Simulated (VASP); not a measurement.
# InP (P1) in VASP: further runs, part 2 of 2

VASP 6.6.1. The steps go on from the part before.

### 3 Single point, r2SCAN

Input file POSCAR:

```
InP
1.0
    0.0000000000      5.9075751983      5.9075751983
    5.9075751983      0.0000000000      5.9075751983
    5.9075751983      5.9075751983      0.0000000000
In P
8 8
Direct
    0.0105958871      0.0050034065     -0.0078507676
   -0.0023328522      0.0014588896      0.5066981629
    0.0019783074      0.5094135748     -0.0204963959
    0.0073580104      0.4803405636      0.5097318102
    0.4919743554     -0.0110125555     -0.0027518059
    0.5083430002     -0.0108779826      0.5013457130
    0.4938659098      0.5028560620      0.0170130716
    0.4825242006      0.5100376887      0.4998101422
    0.1403355814      0.1483749204      0.0943876263
    0.1281890580      0.1017140671      0.6155054109
    0.1317641289      0.6014204442      0.1183240969
    0.1167330888      0.6390792116      0.6166278681
    0.6276484641      0.1117823266      0.1238678266
    0.6019020293      0.1751130481      0.6312426630
    0.6077491830      0.6337857538      0.1233418070
    0.6232607925      0.6466984967      0.6482805333
```

Input file INCAR.step1:

```
ALGO = Normal
EDIFF = 1E-4
ENCUT = 520
GGA = PE
ISMEAR = -1
LASPH = T
LCHARG = F
LREAL = Auto
LWAVE = T
NBANDS = 86
NELM = 60
PREC = Accurate
SIGMA = 0.19
```

Input file INCAR.step2:

```
ALGO = Normal
EDIFF = 1E-6
ENCUT = 520
ISIF = 2
ISMEAR = -1
ISTART = 1
LASPH = T
LCHARG = T
LELF = T
LMIXTAU = T
LREAL = Auto
LVHAR = T
LWAVE = F
METAGGA = R2SCAN
NBANDS = 86
NELM = 60
PREC = Accurate
SIGMA = 0.19
```

Input file KPOINTS:

```
k-points
0
Gamma
  2 2 2
```

Potentials or basis: VASP PAW PBE potentials, release 64 (In_d, P).

Launch:

```bash
cat potpaw_PBE.64/In_d/POTCAR potpaw_PBE.64/P/POTCAR > POTCAR
cp INCAR.step1 INCAR
mpirun -np 1 vasp_std > vasp.out
cp INCAR.step2 INCAR
mpirun -np 1 vasp_std > vasp.out
```

OUTCAR:

```text
EDIFF = 1E-6
   ENCUT = 520
   ISIF = 2
   ISMEAR = -1
   ISTART = 1
   LASPH = T
   LREAL = Auto
   METAGGA = R2SCAN
   NELM = 60
   PREC = Accurate

 ion  position               nearest neighbor table
   1  0.011  0.005  0.992-   9 2.57  10 2.58  13 2.62  11 2.76   5 3.98   4 4.00
   2  0.998  0.001  0.507-  10 2.32  12 2.47  14 2.72   9 2.81
   3  0.002  0.509  0.980-   9 2.47  11 2.47  12 2.48  15 2.69   8 4.01
   4  0.007  0.480  0.510-  12 2.57  10 2.59  16 2.65  11 2.67   1 4.00
   5  0.492  0.989  0.997-   9 2.42  15 2.42  14 2.54  13 2.63   7 3.97   1 3.98
   6  0.508  0.989  0.501-  16 2.35  13 2.58  10 2.60  14 2.82
   7  0.494  0.503  0.017-  15 2.40  11 2.49  16 2.52  13 2.67   5 3.97   8 4.02
   8  0.483  0.510  0.500-  14 2.29  12 2.50  15 2.57  16 2.91   3 4.01   7 4.02
   9  0.140  0.148  0.094-   5 2.42   3 2.47   1 2.57   2 2.81
  10  0.128  0.102  0.616-   2 2.32   1 2.58   4 2.59   6 2.60
  11  0.132  0.601  0.118-   3 2.47   7 2.49   4 2.67   1 2.76
  12  0.117  0.639  0.617-   2 2.47   3 2.48   8 2.50   4 2.57
  13  0.628  0.112  0.124-   6 2.58   1 2.62   5 2.63   7 2.67
  14  0.602  0.175  0.631-   8 2.29   5 2.54   2 2.72   6 2.82
  15  0.608  0.634  0.123-   7 2.40   5 2.42   8 2.57   3 2.69
  16  0.623  0.647  0.648-   6 2.35   7 2.52   4 2.65   8 2.91

  LATTYP: Found a face centered cubic cell.
 ALAT       =    11.8151503966

  Lattice vectors:

 A1 = (   0.0000000000,   5.9075751983,   5.9075751983)
 A2 = (   5.9075751983,   0.0000000000,   5.9075751983)
 A3 = (   5.9075751983,   5.9075751983,   0.0000000000)

Analysis of symmetry for initial positions (statically):
=====================================================================
 Subroutine PRICEL returns:
 Original cell was already a primitive cell.

 Routine SETGRP: Setting up the symmetry group for a
 face centered cubic supercell.

 Subroutine GETGRP returns: Found  1 space group operations
 (whereof  1 operations were pure point group operations)
 out of a pool of 48 trial point group operations.

The static configuration has the point symmetry C_1 .

Analysis of symmetry for dynamics (positions and initial velocities):
[... 147 lines left out ...]
   METAGGA = R2SCAN    functional components
   LHFCALC =     F    Hartree Fock is set to
   AEXX    =    0.0000 exact exchange contribution
   IVDW    =     0    specifies the selected vdW correction
   LEPSILON=     F    determine dielectric tensor
   LRPA    =     F    only Hartree local field effects (RPA)
 non-spin polarized calculation
  energy-cutoff  :      520.00
  volume of cell :      412.34
 maximum number of plane-waves:     11094
 NGX is ok and might be reduce to    64
   NGX = 31   NGY = 31   NGZ = 31

 number of electron     144.0000006 magnetization

 Free energy of the ion-electron system (eV)
  ---------------------------------------------------
  ext. energy  EPLUGINS =         0.00000000
  ---------------------------------------------------
  free energy    TOTEN  =      -255.34042646 eV

  energy without entropy =     -255.25719338  energy(sigma->0) =     -255.29880992

 E-fermi :   5.4450     XC(G=0):  -9.7593

 val. band max:        4.9375608991   @ k =   0.0000   0.0000   0.0000
 cond. band min:       5.7262506751   @ k =   0.0000   0.0000   0.0000
 fundamental gap:      0.7886897760
 Fermi energy:         5.4449566648

 k-point     1 :       0.0000    0.0000    0.0000
  band No.  band energies     occupation
      1     -10.3428      2.00000
      2     -10.3250      2.00000
      3     -10.2391      2.00000
      4     -10.1975      2.00000
      5     -10.1587      2.00000
      6     -10.0675      2.00000
[... 685 lines left out ...]
     83       9.4467      0.00000
     84       9.8938      0.00000
 [bands above 84 left out]

------------------------ aborting loop because EDIFF is reached ----------------------------------------

  FORCE on cell =-STRESS in cart. coord.  units (eV):
  Direction    XX          YY          ZZ          XY          YZ          ZX
  --------------------------------------------------------------------------------------
  -------------------------------------------------------------------------------------
  Total        2.7719872      6.2823553      4.4609442     -2.2544908     -1.5718241      4.1526532
  in kB       10.7707026     24.4104229     17.3332341     -8.7599431     -6.1074055     16.1353531
  external PRESSURE =      17.5047866 kB  Pullay stress =       0.0000000 kB

 VOLUME and BASIS-vectors are now :
 -----------------------------------------------------------------------------
  energy-cutoff  :      520.00
  volume of cell :      412.34
      direct lattice vectors                 reciprocal lattice vectors
     0.000000000  5.907575198  5.907575198    -0.084637094  0.084637094  0.084637094
     5.907575198  0.000000000  5.907575198     0.084637094 -0.084637094  0.084637094
     5.907575198  5.907575198  0.000000000     0.084637094  0.084637094 -0.084637094

 POSITION                                       TOTAL-FORCE (eV/Angst)
 -----------------------------------------------------------------------------------
      5.89075      5.92379      0.09215        -0.231963      0.096438     -0.871594
      3.00198      8.88715      5.90241        -0.710156     -2.623810     -0.644673
      8.79589      5.79818      3.02109         0.625787     -0.297451     -0.456099
      5.84893      3.05475      2.88112        -0.118717     -0.877945     -0.050433
     11.73384      8.79769      8.74889         0.457654      0.195030      1.491024
      8.80505      5.96481      8.84639         1.056125     -0.939214      1.475074
[... 8 lines left out ...]
      4.47279      4.31898      7.33446        -0.019080      1.704227      0.515334
      7.65019      7.51173      7.50238        -2.123267      0.548156     -1.150370
 -----------------------------------------------------------------------------------
    total drift:                                0.005668      0.000506     -0.006607

  FREE ENERGIE OF THE ION-ELECTRON SYSTEM (eV)
  ---------------------------------------------------
  free  energy   TOTEN  =      -255.3404264560 eV

  energy  without entropy=     -255.2571933791  energy(sigma->0) =     -255.29880992
```

OUTCAR.step1:

```text
EDIFF = 1E-4
   ENCUT = 520
   GGA = PE
   ISMEAR = -1
   LASPH = T
[... 945 lines left out ...]
     11.73384      8.79769      8.74889         0.413469      0.199630      1.430006
      8.80505      5.96481      8.84639         1.070528     -0.917599      1.464567
[... 8 lines left out ...]
      4.47279      4.31898      7.33446        -0.032363      1.683514      0.517626
      7.65019      7.51173      7.50238        -2.059713      0.568124     -1.136320
 -----------------------------------------------------------------------------------
    total drift:                                0.005465      0.003216     -0.007160

  FREE ENERGIE OF THE ION-ELECTRON SYSTEM (eV)
  ---------------------------------------------------
  free  energy   TOTEN  =       -64.1848199634 eV

  energy  without entropy=      -64.0310830247  energy(sigma->0) =      -64.10795149
```

OSZICAR.step1:

```text
N       E                     dE             d eps       ncg     rms          rms(c)
DAV:   1     0.158297035453E+04    0.15830E+04   -0.62456E+04  1376   0.192E+03
DAV:   2     0.209084551580E+03   -0.13739E+04   -0.13411E+04  1376   0.528E+02
DAV:   3    -0.454173380343E+02   -0.25450E+03   -0.24081E+03  1514   0.226E+02
DAV:   4    -0.670054215672E+02   -0.21588E+02   -0.21228E+02  1664   0.638E+01
DAV:   5    -0.679559498333E+02   -0.95053E+00   -0.94661E+00  1944   0.127E+01    0.181E+01
DAV:   6    -0.643375654606E+02    0.36184E+01   -0.76341E+00  1792   0.206E+01    0.948E+00
DAV:   7    -0.641942035828E+02    0.14336E+00   -0.37812E+00  2032   0.768E+00    0.375E+00
DAV:   8    -0.641769791752E+02    0.17224E-01   -0.48133E-01  1792   0.493E+00    0.223E+00
DAV:   9    -0.641821470128E+02   -0.51678E-02   -0.50810E-02  1800   0.202E+00    0.882E-01
DAV:  10    -0.641838746702E+02   -0.17277E-02   -0.13709E-02  1936   0.892E-01    0.230E-01
DAV:  11    -0.641847202344E+02   -0.84556E-03   -0.26644E-03  1896   0.249E-01    0.156E-01
DAV:  12    -0.641848199634E+02   -0.99729E-04   -0.55084E-04  1336   0.122E-01
   1 F= -.64184820E+02 E0= -.64107951E+02  d E =-.153737E+00
```

Wall time 23 min (1 thread of Intel Xeon 6975P-C (Granite Rapids), shared host); peak memory 0.72 GiB.

What came out:

| Property | Result |
| --- | --- |
| Free energy | -255.3404 eV |
| Pressure | 1.8 GPa |
| Largest force | 3.779 eV/Å |
| Band gap on the k mesh | 0.79 eV, direct |

Forces in eV/Å, atoms in the order of the input:
```
In  -0.232  0.096 -0.872
In  -0.710 -2.624 -0.645
In   0.626 -0.297 -0.456
In  -0.119 -0.878 -0.050
In   0.458  0.195  1.491
In   1.056 -0.939  1.475
In  -1.406 -0.290 -1.071
In   1.620 -0.579  2.128
P    0.554  0.033 -2.099
P    1.743  1.530  1.732
P    1.776  0.084  0.408
P   -0.509 -0.376 -0.271
P    0.273  0.145  0.490
P   -2.987  1.648 -1.625
P   -0.019  1.704  0.515
P   -2.123  0.548 -1.150
```

Stress tensor (GPa, compression positive):
```
 1.08 -0.88  1.61
-0.88  2.44 -0.61
 1.61 -0.61  1.73
```

Levels at points of the mesh, in eV from the valence-band top:
| k point | band 70 | band 71 | band 72 | band 73 | band 74 | band 75 |
| --- | --- | --- | --- | --- | --- | --- |
| (0.00, 0.00, 0.00) | -0.16 | -0.06 | 0.00 | 0.79 | 1.45 | 1.49 |
| (0.50, 0.00, 0.00) | -0.85 | -0.51 | -0.26 | 1.74 | 1.82 | 2.18 |
| (0.00, 0.50, 0.00) | -0.67 | -0.61 | -0.50 | 1.82 | 1.99 | 2.30 |
| (0.00, 0.00, 0.50) | -0.75 | -0.47 | -0.34 | 1.72 | 1.81 | 2.32 |
| (0.50, 0.50, 0.50) | -0.58 | -0.51 | -0.46 | 1.61 | 2.03 | 2.14 |
| (0.50, 0.50, 0.00) | -1.05 | -0.93 | -0.84 | 2.35 | 2.47 | 2.83 |
| (0.00, 0.50, 0.50) | -1.05 | -0.99 | -0.94 | 2.39 | 2.48 | 2.92 |
| (0.50, 0.00, 0.50) | -1.12 | -0.88 | -0.83 | 2.29 | 2.42 | 2.72 |

Caveat: the k points lie up to 0.46 Å⁻¹ apart; the PAW data sets were made with another functional, which shifts forces and pressure a little; spin-orbit coupling is left out, which moves the levels of the heavy elements. r2SCAN opens gaps a little over a GGA but as a rule still falls short of measured ones.

### 4 Single point, r2SCAN

Input file POSCAR:

```
InP
1.0
    0.0000000000      5.9075751983      5.9075751983
    5.9075751983      0.0000000000      5.9075751983
    5.9075751983      5.9075751983      0.0000000000
In P
8 8
Direct
    0.0140606759      0.0080800495     -0.0110729864
   -0.0067621653      0.0045348555      0.5064091272
    0.0059512573      0.5115189225     -0.0284022622
    0.0082425527      0.4742687830      0.5139644267
    0.4901892744     -0.0150538922     -0.0024763121
    0.5098203406     -0.0116199960      0.5036008684
    0.4897495847      0.5057285603      0.0244984609
    0.4793051133      0.5175184229      0.4950587850
    0.1408430654      0.1568787479      0.0825722879
    0.1328138828      0.1011789067      0.6088420171
    0.1276239362      0.5966808516      0.1210462797
    0.1155990363      0.6442871859      0.6077183751
    0.6291825115      0.0999315252      0.1313208845
    0.6076795266      0.1789875650      0.6243034369
    0.6064066694      0.6352152743      0.1276698095
    0.6299091209      0.6460727747      0.6507142729
```

Input file INCAR.step1:

```
  PREC = Accurate
  ENCUT = 520
  ISMEAR = -1
  SIGMA = 0.19
  LREAL = Auto
  LASPH = True
  NELM = 100
  NBANDS = 86
  GGA = PE
  ALGO = Normal
  EDIFF = 1E-4
  LWAVE = True
  LCHARG = False
```

Input file INCAR.step2:

```
  PREC = Accurate
  ENCUT = 520
  EDIFF = 1E-7
  ISMEAR = -1
  SIGMA = 0.19
  LREAL = Auto
  LASPH = True
  NELM = 100
  ALGO = Normal
  ISIF = 2
  LWAVE = False
  LCHARG = False
  METAGGA = R2SCAN
  LMIXTAU = True
  NBANDS = 86
  ISTART = 1
```

Input file KPOINTS:

```
regular mesh
0
Gamma
  2 2 2
```

Launch:

```bash
cat potpaw_PBE.64/In_d/POTCAR potpaw_PBE.64/P/POTCAR > POTCAR
cp INCAR.step1 INCAR
mpirun -np 1 vasp_std > vasp.out
cp INCAR.step2 INCAR
mpirun -np 1 vasp_std > vasp.out
```

Run time: 24 min. Hardware: 1 thread of Intel Xeon 6975P-C (Granite Rapids), shared host; peak memory 0.72 GiB.

It converged, with:

* Free energy: -254.8643 eV
* Pressure: 2.0 GPa
* Largest force: 3.420 eV/Å
* Band gap on the k mesh: 0.74 eV, direct

Forces in eV/Å, atoms in the order of the input:
```
In  -0.396 -0.113 -1.213
In  -0.700 -2.677 -0.496
In   0.795 -0.623 -0.317
In  -0.168 -1.093  0.050
In   0.643 -0.075  1.987
In   0.911 -0.813  1.481
In  -1.830 -0.458 -1.300
In   1.577  0.038  1.773
P    0.381  0.420 -2.253
P    1.795  1.730  1.511
P    1.867  0.292  0.804
P   -0.394 -0.200 -0.336
P    0.302 -0.218  0.926
P   -2.491  1.538 -1.768
P   -0.473  1.685  0.628
P   -1.819  0.565 -1.475
```

Stress tensor (GPa, compression positive):
```
 1.31 -0.94  1.77
-0.94  2.75 -0.44
 1.77 -0.44  1.85
```

Levels at points of the mesh, in eV from the valence-band top:
| k point | band 70 | band 71 | band 72 | band 73 | band 74 | band 75 |
| --- | --- | --- | --- | --- | --- | --- |
| (0.00, 0.00, 0.00) | -0.08 | -0.06 | 0.00 | 0.74 | 1.40 | 1.45 |
| (0.50, 0.00, 0.00) | -0.82 | -0.49 | -0.24 | 1.68 | 1.82 | 2.07 |
| (0.00, 0.50, 0.00) | -0.67 | -0.61 | -0.45 | 1.74 | 1.96 | 2.20 |
| (0.00, 0.00, 0.50) | -0.75 | -0.35 | -0.31 | 1.60 | 1.78 | 2.28 |
| (0.50, 0.50, 0.50) | -0.60 | -0.47 | -0.32 | 1.53 | 1.99 | 2.08 |
| (0.50, 0.50, 0.00) | -1.03 | -0.86 | -0.68 | 2.30 | 2.43 | 2.77 |
| (0.00, 0.50, 0.50) | -0.98 | -0.93 | -0.87 | 2.30 | 2.43 | 2.81 |
| (0.50, 0.00, 0.50) | -1.08 | -0.85 | -0.77 | 2.17 | 2.31 | 2.69 |

Caveat: the k points lie up to 0.46 Å⁻¹ apart; the PAW data sets were made with another functional, which shifts forces and pressure a little; spin-orbit coupling is left out, which moves the levels of the heavy elements. r2SCAN opens gaps a little over a GGA but as a rule still falls short of measured ones.
